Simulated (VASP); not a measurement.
ZrSe$_{2}$ (space group P-3m1): the measured cell of entry 1539555 of the Crystallography Open Database is

```
CELL_PARAMETERS angstrom
      3.79800     0.00000     0.00000
     -1.89900     3.28916     0.00000
      0.00000     0.00000     6.19200
ATOMIC_POSITIONS crystal
  Zr 0.00000 0.00000 0.00000
  Se 0.33333 0.66667 0.25000
  Se 0.66667 0.33333 0.75000
```

All values below come from PBEsol GGA, VASP's PBE PAW potentials (set 64) (plane waves; VASP 6.6.1). Run with 400 eV cut-off, 8×8×4 Γ-centred mesh, tetrahedra with Blöchl corrections, potentials Zr_sv Se.

The calculation is for a static lattice at zero pressure; the measurement, whose temperature isn't given here, holds thermal and zero-point expansion. The entry's conditions were not checked, so it may have been measured under pressure.

Without a dispersion term in the relaxation, distances and binding between the weakly bound layers, chains or molecules are unreliable, and so is what depends on them.

How far does the relaxed conventional cell lie from the measured one?

```json
[
 {"": "a (Å)", "measured": "3.798", "computed": "3.739", "difference": "-1.6 %"},
 {"": "c (Å)", "measured": "6.192", "computed": "6.123", "difference": "-1.1 %"},
 {"": "V (Å³/atom)", "measured": "25.78", "computed": "24.71", "difference": "-4.2 %"}
]
```

The structure comes from a measured ZrSe2 entry (P-3m1) of the Crystallography Open Database, whose conditions weren't checked. It was relaxed first. Symmetry was kept, so distortions that lower it aren't found.
